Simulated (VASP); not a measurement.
# LaBi (P4/mmm) in VASP: single point with r2SCAN

Aim: the single point of LaBi with r2SCAN.

All numbers are computed with VASP 6.6.1; they aren't measurements. Logs are shortened: lines on timing, memory, paths and dates and some standing lists are left out, and cuts for length are marked.

## 1. The cell of the first run

Symmetry: P4/mmm, No. 123, tetragonal system. Conventional cell: a = 4.276 Å, b = 4.276 Å, c = 3.550 Å, α = 90.00°, β = 90.00°, γ = 90.00°. Around La (site symmetry 4/mmm) lie 8 Bi at 3.51 Å and 2 La at 3.55 Å. Bi (site symmetry 4/mmm) has 8 La at 3.51 Å and 2 Bi at 3.55 Å as nearest neighbours.

The cell was built by a generator and needn't be a form met in nature.

## 2. Single point, r2SCAN (cell and atoms relaxed tightly for response)

Contents of POSCAR:

```
LaBi
1.0
    4.2756129117      0.0000000000      0.0000000000
    0.0000000000      4.2756129117      0.0000000000
    0.0000000000      0.0000000000      3.5499123687
La Bi
1 1
Direct
    0.0000000000      0.0000000000      0.0000000000
    0.5000000000      0.5000000000      0.5000000000
```

Contents of INCAR.step1:

```
ALGO     = Normal         # electronic algorithm
EDIFF    = 1E-4           # SCF threshold, eV
ENCUT    = 520            # plane-wave cutoff, eV
GGA      = PE             # functional
ISMEAR   = -1             # smearing method
LASPH    = True           # aspherical terms in the spheres
LCHARG   = False          # write CHGCAR
LREAL    = False          # projectors in reciprocal space
LWAVE    = True           # write WAVECAR
NBANDS   = 20             # bands
NELM     = 100            # most SCF steps
PREC     = Accurate       # precision mode
SIGMA    = 0.15           # smearing width, eV
```

Contents of INCAR.step2:

```
ALGO     = Normal         # electronic algorithm
EDIFF    = 1E-7           # SCF threshold, eV
ENCUT    = 520            # plane-wave cutoff, eV
ISIF     = 2              # what is computed and relaxed
ISMEAR   = -1             # smearing method
ISTART   = 1            
LASPH    = True           # aspherical terms in the spheres
LCHARG   = False          # write CHGCAR
LMIXTAU  = True         
LREAL    = False          # projectors in reciprocal space
LWAVE    = False          # write WAVECAR
METAGGA  = R2SCAN         # meta-GGA
NBANDS   = 20             # bands
NELM     = 100            # most SCF steps
PREC     = Accurate       # precision mode
SIGMA    = 0.15           # smearing width, eV
```

Contents of KPOINTS:

```
k-points
0
Gamma
  10 10 12
```

Potentials or basis: VASP PAW PBE potentials, release 64 (La, Bi_d).

Launch:

```sh
> cat potpaw_PBE.64/La/POTCAR potpaw_PBE.64/Bi_d/POTCAR > POTCAR
> cp INCAR.step1 INCAR
> mpirun -np 1 vasp_std > vasp.out
> cp INCAR.step2 INCAR
> mpirun -np 1 vasp_std > vasp.out
```

OUTCAR:

```text
EDIFF = 1E-7
   ENCUT = 520
   ISIF = 2
   ISMEAR = -1
   ISTART = 1
   LASPH = True
   LREAL = False
   METAGGA = R2SCAN
   NELM = 100
   PREC = Accurate

 ion  position               nearest neighbor table
   1  0.000  0.000  0.000-   2 3.51   2 3.51   2 3.51   2 3.51   2 3.51   2 3.51   2 3.51   2 3.51

   2  0.500  0.500  0.500-   1 3.51   1 3.51   1 3.51   1 3.51   1 3.51   1 3.51   1 3.51   1 3.51

  LATTYP: Found a simple tetragonal cell.
 ALAT       =     4.2756129117
 C/A-ratio  =     0.8302698214

  Lattice vectors:

 A1 = (   4.2756129117,   0.0000000000,   0.0000000000)
 A2 = (   0.0000000000,   4.2756129117,   0.0000000000)
 A3 = (   0.0000000000,   0.0000000000,   3.5499123687)

Analysis of symmetry for initial positions (statically):
=====================================================================
 Subroutine PRICEL returns:
 Original cell was already a primitive cell.

 Routine SETGRP: Setting up the symmetry group for a
 simple tetragonal supercell.

 Subroutine GETGRP returns: Found 16 space group operations
 (whereof 16 operations were pure point group operations)
 out of a pool of 16 trial point group operations.

The static configuration has the point symmetry D_4h.

Analysis of symmetry for dynamics (positions and initial velocities):
=====================================================================
 Subroutine PRICEL returns:
 Original cell was already a primitive cell.

 Routine SETGRP: Setting up the symmetry group for a
 simple tetragonal supercell.

 Subroutine GETGRP returns: Found 16 space group operations
 (whereof 16 operations were pure point group operations)
 out of a pool of 16 trial point group operations.

The dynamic configuration has the point symmetry D_4h.

 Subroutine INISYM returns: Found 16 space group operations
 (whereof 16 operations are pure point group operations),
 and found     1 'primitive' translations

----------------------------------------------------------------------------------------

                                     Primitive cell

  volume of cell :      64.8955

  direct lattice vectors                    reciprocal lattice vectors
     4.275612912  0.000000000  0.000000000     0.233884596  0.000000000  0.000000000
     0.000000000  4.275612912  0.000000000     0.000000000  0.233884596  0.000000000
     0.000000000  0.000000000  3.549912369     0.000000000  0.000000000  0.281697095

  length of vectors
     4.275612912  4.275612912  3.549912369     0.233884596  0.233884596  0.281697095

  position of ions in fractional coordinates (direct lattice)
     0.000000000  0.000000000  0.000000000
     0.500000000  0.500000000  0.500000000

  ion indices of the primitive-cell ions
   primitive index   ion index
                 1           1
                 2           2

----------------------------------------------------------------------------------------

 KPOINTS: k-points

Automatic generation of k-mesh.
 Grid dimensions read from file:
 generate k-points for:   10   10   12

 Generating k-lattice:

  Cartesian coordinates                     Fractional coordinates (reciprocal lattice)
     0.023388460  0.000000000  0.000000000     0.100000000  0.000000000  0.000000000
     0.000000000  0.023388460  0.000000000     0.000000000  0.100000000  0.000000000
     0.000000000  0.000000000  0.023474758     0.000000000  0.000000000  0.083333333

  Length of vectors
     0.023388460  0.023388460  0.023474758

  Shift w.r.t. Gamma in fractional coordinates (k-lattice)
     0.000000000  0.000000000  0.000000000

 Subroutine IBZKPT returns following result:
 ===========================================

 Found    147 irreducible k-points:

 Following reciprocal coordinates:
            Coordinates               Weight
  0.000000  0.000000  0.000000      1.000000
  0.100000  0.000000  0.000000      4.000000
  0.200000  0.000000  0.000000      4.000000
  0.300000  0.000000  0.000000      4.000000
  0.400000  0.000000  0.000000      4.000000
  0.500000  0.000000  0.000000      2.000000
[... 16 lines left out ...]
  0.100000  0.000000  0.083333      8.000000
  0.200000  0.000000  0.083333      8.000000
 [... further k-points ...]
   k-points           NKPTS =    147   k-points in BZ     NKDIM =    147   number of bands    NBANDS=     20
   number of dos      NEDOS =    301   number of ions     NIONS =      2
   total plane-waves  NPLWV =  28672
   dimension x,y,z NGX =    32 NGY =   32 NGZ =   28
   dimension x,y,z NGXF=    64 NGYF=   64 NGZF=   56
   ions per type =               1   1
   NGX,Y,Z   is equivalent  to a cutoff of  12.44, 12.44, 13.11 a.u.
   NGXF,Y,Z  is equivalent  to a cutoff of  24.88, 24.88, 26.23 a.u.
 SYSTEM =  unknown system
   PREC   = accura    normal or accurate (medium, high low for compatibility)
   ISTART =      1    job   : 0-new  1-cont  2-samecut
   ICHARG =      0    charge: 1-file 2-atom 10-const
   ISPIN  =      1    spin polarized calculation?
   LNONCOLLINEAR =      F non collinear calculations
   LSORBIT =      F    spin-orbit coupling
   LASPH  =      T    aspherical Exc in radial PAW
   ENCUT  =  520.0 eV  38.22 Ry    6.18 a.u.   7.95  7.95  6.60*2*pi/ulx,y,z
   NELM   =    100;   NELMIN=  2; NELMDL=  0     # of ELM steps
   EDIFF  = 0.1E-06   stopping-criterion for ELM
   LREAL  =      F    real-space projection
   EDIFFG = 0.1E-05   stopping-criterion for IOM
   NSW    =      0    number of steps for IOM
   IBRION =     -1    ionic relax: 0-MD 1-quasi-New 2-CG
   NFREE  =      0    steps in history (QN), initial steepest desc. (CG)
   ISIF   =      2    stress and relaxation
   ISYM   =      2    0-nonsym 1-usesym 2-fastsym
   POTIM  = 0.5000    time-step for ionic-motion
   TEBEG  =    0.0;   TEEND  =   0.0 temperature during run
   PSTRESS=    0.0 pullay stress
   NELECT =      26.0000    total number of electrons
   NUPDOWN=      -1.0000    fix difference up-down
   EMIN   =  10.00;   EMAX   =-10.00  energy-range for DOS
   EFERMI =   0.00;   METHOD = LEGACY
   ISMEAR =    -1;   SIGMA  =   0.15  broadening in eV -4-tet -1-fermi 0-gaus
   EFERMI_NEDOS =   21; number of points for ismear=-14 and -15
   IALGO  =     38    algorithm
   IMIX   =      4    mixing-type and parameters
     AMIX     =   0.40;   BMIX     =  1.00
     AMIX_MAG =   1.60;   BMIX_MAG =  1.00
  volume/ion in A,a.u.               =      32.45       218.97
  Fermi-wavevector in a.u.,A,eV,Ry     =   1.206872  2.280657 19.817424  1.456540
  Thomas-Fermi vector in A             =   2.342526
   LORBIT       =      0    0 simple, 1 ext, 2 COOP (PROOUT), +10 PAW based schemes
   METAGGA = R2SCAN    functional components
   LHFCALC =     F    Hartree Fock is set to
   AEXX    =    0.0000 exact exchange contribution
   IVDW    =     0    specifies the selected vdW correction
   LEPSILON=     F    determine dielectric tensor
   LRPA    =     F    only Hartree local field effects (RPA)
 non-spin polarized calculation
  energy-cutoff  :      520.00
  volume of cell :       64.90
 maximum number of plane-waves:      1780
 NGX is ok and might be reduce to    32
   NGX = 15   NGY = 15   NGZ = 13

 number of electron      26.0000006 magnetization

 Free energy of the ion-electron system (eV)
  ---------------------------------------------------
  ext. energy  EPLUGINS =         0.00000000
  ---------------------------------------------------
  free energy    TOTEN  =       -90.35569171 eV

  energy without entropy =      -90.28444255  energy(sigma->0) =      -90.32006713

 E-fermi :   8.5786     XC(G=0): -10.7298

 val. band max:        8.5409664967   @ k =   0.5000   0.3000   0.1667
 cond. band min:       8.5956197475   @ k =   0.0000   0.0000   0.3333
 fundamental gap:      0.0546532508
 Fermi energy:         8.5785724972

 k-point     1 :       0.0000    0.0000    0.0000
  band No.  band energies     occupation
      1     -25.8887      2.00000
      2     -14.4559      2.00000
      3     -14.3550      2.00000
      4     -14.3550      2.00000
      5     -14.3173      2.00000
      6     -14.3072      2.00000
[... 12 lines left out ...]
     19      10.6205      0.00000
     20      11.0015      0.00000

 k-point     2 :       0.1000    0.0000    0.0000
  band No.  band energies     occupation
      1     -25.8872      2.00000
      2     -14.4554      2.00000
      3     -14.3558      2.00000
      4     -14.3549      2.00000
      5     -14.3190      2.00000
      6     -14.3056      2.00000
[... 12 lines left out ...]
     19      10.6185      0.00000
     20      10.7594      0.00000

 k-point     3 :       0.2000    0.0000    0.0000
  band No.  band energies     occupation
      1     -25.8832      2.00000
      2     -14.4540      2.00000
      3     -14.3580      2.00000
      4     -14.3548      2.00000
      5     -14.3235      2.00000
      6     -14.3013      2.00000
[... 12 lines left out ...]
     19      10.6133      0.00000
     20      10.6653      0.00000

 k-point     4 :       0.3000    0.0000    0.0000
  band No.  band energies     occupation
      1     -25.8782      2.00000
      2     -14.4523      2.00000
      3     -14.3607      2.00000
      4     -14.3546      2.00000
      5     -14.3290      2.00000
      6     -14.2959      2.00000
[... 12 lines left out ...]
     19      10.6069      0.00000
     20      10.6380      0.00000

 k-point     5 :       0.4000    0.0000    0.0000
  band No.  band energies     occupation
      1     -25.8741      2.00000
      2     -14.4511      2.00000
      3     -14.3629      2.00000
      4     -14.3544      2.00000
      5     -14.3334      2.00000
      6     -14.2915      2.00000
[... 12 lines left out ...]
     19      10.6100      0.00000
     20      10.6314      0.00000

 k-point     6 :       0.5000    0.0000    0.0000
  band No.  band energies     occupation
      1     -25.8726      2.00000
      2     -14.4506      2.00000
      3     -14.3637      2.00000
      4     -14.3544      2.00000
      5     -14.3351      2.00000
      6     -14.2898      2.00000
[... 12 lines left out ...]
     19      10.6126      0.00000
     20      10.6305      0.00000

 k-point     7 :       0.1000    0.1000    0.0000
  band No.  band energies     occupation
      1     -25.8857      2.00000
      2     -14.4548      2.00000
      3     -14.3560      2.00000
      4     -14.3555      2.00000
      5     -14.3205      2.00000
      6     -14.3040      2.00000
[... 12 lines left out ...]
     19      10.6176      0.00000
     20      10.6996      0.00000
[... 277 lines left out ...]
 k-point    20 :       0.5000    0.4000    0.0000
  band No.  band energies     occupation
      1     -25.8605      2.00000
      2     -14.4451      2.00000
      3     -14.3605      2.00000
      4     -14.3596      2.00000
      5     -14.3242      2.00000
      6     -14.2724      2.00000
[... 12 lines left out ...]
     19      10.7003      0.00000
     20      10.8066      0.00000

 k-point    21 :       0.5000    0.5000    0.0000
  band No.  band energies     occupation
      1     -25.8592      2.00000
      2     -14.4446      2.00000
      3     -14.3601      2.00000
      4     -14.3601      2.00000
      5     -14.3229      2.00000
      6     -14.2705      2.00000
[... 12 lines left out ...]
     19      10.7116      0.00000
     20      10.8147      0.00000

 k-point    22 :       0.0000    0.0000    0.0833
  band No.  band energies     occupation
      1     -25.8803      2.00000
      2     -14.4462      2.00000
      3     -14.3588      2.00000
      4     -14.3588      2.00000
      5     -14.3169      2.00000
      6     -14.3068      2.00000
[... 12 lines left out ...]
     19      10.5983      0.00000
     20      10.9604      0.00000

 k-point    23 :       0.1000    0.0000    0.0833
  band No.  band energies     occupation
      1     -25.8788      2.00000
      2     -14.4457      2.00000
      3     -14.3596      2.00000
      4     -14.3587      2.00000
      5     -14.3185      2.00000
      6     -14.3052      2.00000
[... 12 lines left out ...]
     19      10.5952      0.00000
     20      10.7787      0.00000

 k-point    24 :       0.2000    0.0000    0.0833
  band No.  band energies     occupation
      1     -25.8748      2.00000
      2     -14.4442      2.00000
      3     -14.3616      2.00000
      4     -14.3585      2.00000
      5     -14.3228      2.00000
      6     -14.3009      2.00000
[... 12 lines left out ...]
     19      10.5903      0.00000
     20      10.6875      0.00000

 [... further k-points ...]
[... 5 lines left out ...]
  --------------------------------------------------------------------------------------
  -------------------------------------------------------------------------------------
  Total       -0.0452585     -0.0452585     -0.0070556      0.0000000     -0.0000000     -0.0000000
  in kB       -1.1173684     -1.1173684     -0.1741917      0.0000000     -0.0000000     -0.0000000
  external PRESSURE =      -0.8029762 kB  Pullay stress =       0.0000000 kB

 VOLUME and BASIS-vectors are now :
 -----------------------------------------------------------------------------
  energy-cutoff  :      520.00
  volume of cell :       64.90
      direct lattice vectors                 reciprocal lattice vectors
     4.275612912  0.000000000  0.000000000     0.233884596  0.000000000  0.000000000
     0.000000000  4.275612912  0.000000000     0.000000000  0.233884596  0.000000000
     0.000000000  0.000000000  3.549912369     0.000000000  0.000000000  0.281697095

 POSITION                                       TOTAL-FORCE (eV/Angst)
 -----------------------------------------------------------------------------------
      0.00000      0.00000      0.00000         0.000000      0.000000      0.000000
      2.13781      2.13781      1.77496         0.000000      0.000000      0.000000
 -----------------------------------------------------------------------------------
    total drift:                                0.000000     -0.000000     -0.000000

  FREE ENERGIE OF THE ION-ELECTRON SYSTEM (eV)
  ---------------------------------------------------
  free  energy   TOTEN  =       -90.3556917107 eV

  energy  without entropy=      -90.2844425484  energy(sigma->0) =      -90.32006713
```

It took 4.3 min on 1 thread of Intel Xeon 6975P-C (Granite Rapids), shared host; peak memory 0.35 GiB.

What came out:

* Free energy: -90.3557 eV
* Pressure: -0.1 GPa
* Band gap on the k mesh: none (metal or under the smearing width)

Caveat: the PAW data sets were made with another functional, which shifts forces and pressure a little; spin-orbit coupling is left out, which moves the levels of the heavy elements.
